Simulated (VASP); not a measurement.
**Which face does Ca expose?**

Aim: compare the low-index faces of Ca at one level of theory.

Method: PBE; plane waves and PAW (Ca_pv), in VASP 6.6.1.

### Step 1. Set-up

It takes space group Fm-3m (No. 225, cubic). The conventional cell has a = 5.580 Å, b = 5.580 Å, c = 5.580 Å, α = 90.00°, β = 90.00°, γ = 90.00°. Nearest to Ca lie 12 Ca at 3.95 Å.

### Step 2. The bulk reference, job relaxation, k-mesh 12×12×12

The bulk crystal is relaxed first, so that the slabs are cut at this functional's lattice.

INCAR

```
SYSTEM = Ca
PREC = Accurate
ENCUT = 420
EDIFF = 1E-06
NELM = 120
ISMEAR = 1
SIGMA = 0.15
LREAL = .FALSE.
ALGO = Normal
GGA = PE
NBANDS = 10
LORBIT = 11
LWAVE = .FALSE.
LCHARG = .FALSE.
KPAR = 4
LASPH = .TRUE.
IBRION = 2
NSW = 30
ISIF = 3
EDIFFG = -0.01
POTIM = 0.4
```

POSCAR

```
Ca
1.0
    0.0000000000      2.7900000000      2.7900000000
    2.7900000000      0.0000000000      2.7900000000
    2.7900000000      2.7900000000      0.0000000000
Ca
1
Direct
    0.0000000000      0.0000000000      0.0000000000
```

KPOINTS

```
Automatic mesh
0
Gamma
12 12 12
0 0 0
```

Potentials, in the order of the species: Ca_pv (PBE family, release 64).

Run with:

```
$ mpirun -np 4 vasp_std
```

Output:

```text
[banner, memory and clock lines left out]
running    4 mpi-ranks, on    1 nodes
 distrk:  each k-point on    1 cores,    4 groups
 distr:  one band on    1 cores,    1 groups

 POSCAR found type information on POSCAR Ca
 POSCAR found :  1 types and       1 ions
 LDA part: xc-table for (Slater+PW92), standard interpolation
 POSCAR, INCAR and KPOINTS ok, starting setup
 FFT: planning ... GRIDC
 FFT: planning ... GRID_SOFT
 FFT: planning ... GRID
 WAVECAR not read
 entering main loop
       N       E                     dE             d eps       ncg     rms          rms(c)
DAV:   1     0.336904701391E+02    0.33690E+02   -0.32080E+03  1468   0.849E+02
DAV:   2     0.232178652500E+00   -0.33458E+02   -0.33281E+02  1444   0.176E+02
DAV:   3    -0.185587850812E+01   -0.20881E+01   -0.20741E+01  1682   0.424E+01
DAV:   4    -0.190664924811E+01   -0.50771E-01   -0.50741E-01  2040   0.669E+00
DAV:   5    -0.190819664871E+01   -0.15474E-02   -0.15469E-02  2162   0.918E-01    0.738E-01
DAV:   6    -0.191326970071E+01   -0.50731E-02   -0.69419E-03  1848   0.138E+00    0.426E-01
DAV:   7    -0.191716677737E+01   -0.38971E-02   -0.75502E-03  1746   0.144E+00    0.515E-02
DAV:   8    -0.191712369005E+01    0.43087E-04   -0.35966E-04  1820   0.293E-01    0.857E-03
DAV:   9    -0.191713032357E+01   -0.66335E-05   -0.16057E-05  2130   0.299E-02    0.666E-03
DAV:  10    -0.191713301396E+01   -0.26904E-05   -0.10426E-06  1772   0.156E-02    0.261E-03
DAV:  11    -0.191713387879E+01   -0.86483E-06   -0.13368E-07  1010   0.616E-03
   1 F= -.19171339E+01 E0= -.19163193E+01  d E =-.191713E+01
 curvature:   0.00 expect dE= 0.000E+00 dE for cont linesearch  0.000E+00
 trial: gam= 0.00000 g(F)=  0.132E-64 g(S)=  0.213E-02 ort = 0.000E+00 (trialstep = 0.100E+01)
 search vector abs. value=  0.213E-02
 bond charge predicted
       N       E                     dE             d eps       ncg     rms          rms(c)
DAV:   1    -0.192701601654E+01   -0.98830E-02   -0.27159E-01  1532   0.960E+00    0.465E-01
DAV:   2    -0.192066532586E+01    0.63507E-02   -0.87375E-03  1568   0.162E+00    0.230E-01
DAV:   3    -0.191874963145E+01    0.19157E-02   -0.52030E-03  1852   0.123E+00    0.208E-02
DAV:   4    -0.191872799681E+01    0.21635E-04   -0.12637E-04  1688   0.175E-01    0.900E-03
DAV:   5    -0.191872870171E+01   -0.70491E-06   -0.71784E-06  2198   0.315E-02
   2 F= -.19187287E+01 E0= -.19178598E+01  d E =-.159482E-02
 trial-energy change:   -0.001595  1 .order   -0.001590   -0.002129   -0.001050
 step:   1.9212(harm=  1.9733)  dis= 0.00000  next Energy=    -1.919216 (dE=-0.208E-02)
 bond charge predicted
       N       E                     dE             d eps       ncg     rms          rms(c)
DAV:   1    -0.192628182092E+01   -0.75538E-02   -0.23302E-01  1524   0.892E+00    0.430E-01
DAV:   2    -0.192085899268E+01    0.54228E-02   -0.74768E-03  1562   0.150E+00    0.213E-01
DAV:   3    -0.191922567957E+01    0.16333E-02   -0.44211E-03  1836   0.113E+00    0.195E-02
DAV:   4    -0.191920866530E+01    0.17014E-04   -0.11464E-04  1664   0.168E-01    0.811E-03
DAV:   5    -0.191920894434E+01   -0.27904E-06   -0.65623E-06  2172   0.331E-02
   3 F= -.19192089E+01 E0= -.19182893E+01  d E =-.207507E-02
 curvature:  -0.98 expect dE=-0.621E-07 dE for cont linesearch -0.621E-07
 trial: gam=-0.00541 g(F)=  0.124E-62 g(S)=  0.631E-07 ort = 0.116E-04 (trialstep = 0.118E+01)
 search vector abs. value=  0.102E-09
 reached required accuracy - stopping structural energy minimisation
```

Run time: 13 s. Hardware: 4 MPI ranks of Intel Xeon 6975P-C (Granite Rapids), shared host; peak memory 0.67 GiB; 43 s of CPU time.

The logs omit lines about the potential files and the build; timing stands in the text.

OUTCAR, selected parts (step 2):

```text
ion  position               nearest neighbor table
   1  0.000  0.000  0.000-

  LATTYP: Found a face centered cubic cell.
 ALAT       =     5.5800000000

 Subroutine GETGRP returns: Found 48 space group operations
 (whereof 48 operations were pure point group operations)

The static configuration has the point symmetry O_h .

 Found     72 irreducible k-points:

   k-points           NKPTS =     72   k-points in BZ     NKDIM =     72   number of bands    NBANDS=     10

   dimension x,y,z NGX =    28 NGY =   28 NGZ =   28
   dimension x,y,z NGXF=    56 NGYF=   56 NGZF=   56

   ENCUT  =  420.0 eV  30.87 Ry    5.56 a.u.   6.59  6.59  6.59*2*pi/ulx,y,z

   NELECT =       8.0000    total number of electrons

 k-points in reciprocal lattice and weights: Automatic mesh
   0.00000000  0.00000000  0.00000000       0.001
   0.08333333  0.00000000  0.00000000       0.005
   0.16666667  0.00000000  0.00000000       0.005
   0.25000000  0.00000000  0.00000000       0.005
   0.33333333  0.00000000  0.00000000       0.005
   0.41666667  0.00000000  0.00000000       0.005
   0.50000000  0.00000000  0.00000000       0.002
   0.08333333  0.08333333  0.00000000       0.003
   0.16666667  0.08333333  0.00000000       0.014
[...]
-0.33333333  0.50000000  0.16666667       0.007
  -0.25000000  0.50000000  0.25000000       0.003

 average (electrostatic) potential at core
       1 -49.7626

 E-fermi :   2.2041

 k-point     1 :       0.0000    0.0000    0.0000
  band No.  band energies     occupation
      1     -20.7072      2.00000
      2     -20.7072      2.00000
      3     -20.7072      2.00000
      4      -1.8208      2.00000
      5       4.5558     -0.00000
      6       4.5558     -0.00000
      7       4.5558     -0.00000
      8       5.6293      0.00000
      9       5.6293      0.00000
    ...

 k-point     2 :       0.0833    0.0000    0.0000
  band No.  band energies     occupation
      1     -20.7167      2.00000
      2     -20.7085      2.00000
      3     -20.7085      2.00000
      4      -1.7023      2.00000
      5       4.4272     -0.00000
      6       4.6008     -0.00000
      7       4.6008     -0.00000
      8       5.5903      0.00000
      9       5.5903      0.00000
    ...

 k-point     3 :       0.1667    0.0000    0.0000
  band No.  band energies     occupation
      1     -20.7425      2.00000
      2     -20.7120      2.00000
      3     -20.7120      2.00000
      4      -1.3544      2.00000
      5       4.0904     -0.00000
      6       4.6889     -0.00000
      7       4.6889     -0.00000
      8       5.5391      0.00000
      9       5.5391      0.00000
    ...

  Total       -0.0007381     -0.0007381     -0.0007381     -0.0000000      0.0000000     -0.0000000
  in kB       -0.0280648     -0.0280648     -0.0280648     -0.0000000      0.0000000     -0.0000000
  external PRESSURE =      -0.0280648 kB  Pullay stress =       0.0000000 kB

  energy-cutoff  :      420.00
  volume of cell :       42.14
      direct lattice vectors                 reciprocal lattice vectors
     0.000000000  2.761948397  2.761948397    -0.181031623  0.181031623  0.181031623
     2.761948397 -0.000000000  2.761948397     0.181031623 -0.181031623  0.181031623
     2.761948397  2.761948397 -0.000000000     0.181031623  0.181031623 -0.181031623

 POSITION                                       TOTAL-FORCE (eV/Angst)
 -----------------------------------------------------------------------------------
      0.00000      0.00000      0.00000        -0.000000      0.000000     -0.000000
 -----------------------------------------------------------------------------------
    total drift:                               -0.000000     -0.000000     -0.000000

  FREE ENERGIE OF THE ION-ELECTRON SYSTEM (eV)
  ---------------------------------------------------
  free  energy   TOTEN  =        -1.9192089443 eV

  energy  without entropy=       -1.9164499682  energy(sigma->0) =       -1.91828929

 reached required accuracy - stopping structural energy minimisation

 total charge
# of ion       s       p       d       tot
------------------------------------------
    1        0.318   6.110   0.251   6.679

[... 3 further parts left out ...]
```

CONTCAR:

```
Ca
   1.00000000000000
     0.0000000000000000    2.7619483972991348    2.7619483972991348
     2.7619483972991348   -0.0000000000000000    2.7619483972991348
     2.7619483972991348    2.7619483972991348   -0.0000000000000000
  Ca
     1
Direct
     0.0000000000000000    0.0000000000000000    0.0000000000000000
```

The run keeps the 48 symmetry operations of its start, so it cannot find a distortion of lower symmetry.

The steps of the relaxation:

| step | energy less that of the first step (eV) | largest force (eV/Å) | pressure (GPa) | volume (Å³) |
| --- | --- | --- | --- | --- |
| 1 | 0.0000 | 0.0000 | -0.50 | 43.44 |
| 2 | -0.0016 | 0.0000 | -0.25 | 42.76 |
| 3 | -0.0021 | 0.0000 | 0.00 | 42.14 |

| conventional cell, symmetrised | before | after | change |
| --- | --- | --- | --- |
| a (Å) | 5.580 | 5.524 | -1.0 % |
| b (Å) | 5.580 | 5.524 | -1.0 % |
| c (Å) | 5.580 | 5.524 | -1.0 % |
| volume (Å³/atom) | 43.44 | 42.14 | -3.0 % |

Final coordinates:

```xyz
1
Lattice="0.0000 2.7619 2.7619 2.7619 0.0000 2.7619 2.7619 2.7619 0.0000" Properties=species:S:1:pos:R:3 pbc="T T T"
Ca    0.0000    0.0000    0.0000
```

This step gave:

```yaml
electronic_cycles: 21
electrons: 8
free_energy_toten: -1.919 eV
energy_at_zero_smearing: -1.918 eV
fermi_energy: 2.204 eV
metallic: yes
```

The run ended after 3 ionic steps, 0.002 eV below its first step, once forces and stress met EDIFFG = -0.01.

Energy at zero smearing: -1.91829 eV.

### Step 3. The bulk reference, job self-consistent run, k-mesh 15×15×15

INCAR

```
SYSTEM = Ca
PREC = Normal
ENCUT = 320
EDIFF = 1E-06
NELM = 120
ISMEAR = 1
SIGMA = 0.15
LREAL = .FALSE.
ALGO = Fast
GGA = PE
NBANDS = 10
LORBIT = 11
LWAVE = .FALSE.
LCHARG = .FALSE.
KPAR = 4
LASPH = .TRUE.
```

POSCAR

```
Ca
1.0
    0.0000000000      2.7619483973      2.7619483973
    2.7619483973      0.0000000000      2.7619483973
    2.7619483973      2.7619483973      0.0000000000
Ca
1
Direct
    0.0000000000      0.0000000000      0.0000000000
```

KPOINTS

```
Automatic mesh
0
Gamma
15 15 15
0 0 0
```

Run with:

```
$ mpirun -np 4 vasp_std
```

Output:

```text
[... set-up lines as in an earlier step ...]
 entering main loop
       N       E                     dE             d eps       ncg     rms          rms(c)
DAV:   1     0.295227033783E+02    0.29523E+02   -0.28350E+03  2458   0.766E+02
DAV:   2    -0.171533841985E+00   -0.29694E+02   -0.29464E+02  2432   0.159E+02
DAV:   3    -0.186600394830E+01   -0.16945E+01   -0.16869E+01  2716   0.379E+01
DAV:   4    -0.191113193414E+01   -0.45128E-01   -0.45078E-01  3668   0.624E+00
DAV:   5    -0.191210398944E+01   -0.97206E-03   -0.97152E-03  3430   0.663E-01    0.745E-01
RMM:   6    -0.191664520023E+01   -0.45412E-02   -0.60035E-03  3028   0.116E+00    0.429E-01
RMM:   7    -0.192031368606E+01   -0.36685E-02   -0.86029E-03  3132   0.136E+00    0.527E-02
RMM:   8    -0.192032119734E+01   -0.75113E-05   -0.89630E-04  3329   0.351E-01    0.122E-02
RMM:   9    -0.192035981697E+01   -0.38620E-04   -0.30482E-04  3800   0.184E-01    0.841E-03
RMM:  10    -0.192036616229E+01   -0.63453E-05   -0.27330E-05  3790   0.530E-02    0.390E-03
RMM:  11    -0.192036838183E+01   -0.22195E-05   -0.10530E-05  3759   0.309E-02    0.186E-03
WARNING in EDDRMM: call to ZHEGV failed, returncode =   6  3      4
RMM:  12    -0.192036840734E+01   -0.25507E-07   -0.32700E-06  3143   0.150E-02
   1 F= -.19203684E+01 E0= -.19199860E+01  d E =-.114735E-02
```

Wall time 4.6 s (4 MPI ranks); peak memory 0.5 GiB.

OUTCAR, selected parts (step 3):

```text
  LATTYP: Found a face centered cubic cell.
 ALAT       =     5.5238967946

The static configuration has the point symmetry O_h .

 Found    120 irreducible k-points:

   k-points           NKPTS =    120   k-points in BZ     NKDIM =    120   number of bands    NBANDS=     10

   dimension x,y,z NGX =    18 NGY =   18 NGZ =   18
   dimension x,y,z NGXF=    36 NGYF=   36 NGZF=   36

   ENCUT  =  320.0 eV  23.52 Ry    4.85 a.u.   5.70  5.70  5.70*2*pi/ulx,y,z

   NELECT =       8.0000    total number of electrons

 E-fermi :   2.2037

 k-point     1 :       0.0000    0.0000    0.0000
  band No.  band energies     occupation
      1     -20.7074      2.00000
      2     -20.7073      2.00000
      3     -20.7073      2.00000
      4      -1.8205      2.00000
      5       4.5559     -0.00000
      6       4.5559     -0.00000
      7       4.5559     -0.00000
      8       5.6291      0.00000
      9       5.6291      0.00000
    ...

 k-point     2 :       0.0667    0.0000    0.0000
  band No.  band energies     occupation
      1     -20.7135      2.00000
      2     -20.7082      2.00000
      3     -20.7082      2.00000
      4      -1.7445      2.00000
      5       4.4725     -0.00000
      6       4.5855     -0.00000
      7       4.5855     -0.00000
      8       5.6029      0.00000
      9       5.6029      0.00000
    ...

  Total       -0.0001005     -0.0001005     -0.0001005      0.0000000      0.0000000      0.0000000
  in kB       -0.0038197     -0.0038197     -0.0038197      0.0000000      0.0000000      0.0000000
  external PRESSURE =      -0.0038197 kB  Pullay stress =       0.0000000 kB

  energy-cutoff  :      320.00
  volume of cell :       42.14
      direct lattice vectors                 reciprocal lattice vectors
     0.000000000  2.761948397  2.761948397    -0.181031623  0.181031623  0.181031623
     2.761948397  0.000000000  2.761948397     0.181031623 -0.181031623  0.181031623
     2.761948397  2.761948397  0.000000000     0.181031623  0.181031623 -0.181031623

 POSITION                                       TOTAL-FORCE (eV/Angst)
 -----------------------------------------------------------------------------------
      0.00000      0.00000      0.00000         0.000000      0.000000      0.000000
 -----------------------------------------------------------------------------------
    total drift:                                0.000000     -0.000000      0.000000

  FREE ENERGIE OF THE ION-ELECTRON SYSTEM (eV)
  ---------------------------------------------------
  free  energy   TOTEN  =        -1.9203684073 eV

  energy  without entropy=       -1.9192210527  energy(sigma->0) =       -1.91998596

 total charge
# of ion       s       p       d       tot
------------------------------------------
    1        0.319   6.110   0.250   6.679

[... 2 parts as in an earlier step ...]

[... 6 further parts left out ...]
```

Numbers from this step:

```
electronic cycles       : 12
free energy (TOTEN)     : -1.920 eV
energy at zero smearing : -1.920 eV
```

Energy at zero smearing: -1.91999 eV.

The run ends at a pressure of 0.00 GPa.

(Part 1 of 4 ends here.)

[Lines on the potential files, build, host, timing and source positions are cut from VASP's logs without a mark.]

[Logs are printed without paths, hosts, clocks, repeated set-up lines and the standing remarks that a program may print on its own settings, such as how far it seeks lower states.]

[Hosts, paths, dates, database ids (printed as entryN), source tags and the programs' standing remarks are cut or masked in the printed files.]

[Runs that stopped without an error message from VASP are left out.]

[In band tables of VASP the shares of atoms and orbitals are scaled to a sum of 1 inside the atoms' spheres.]
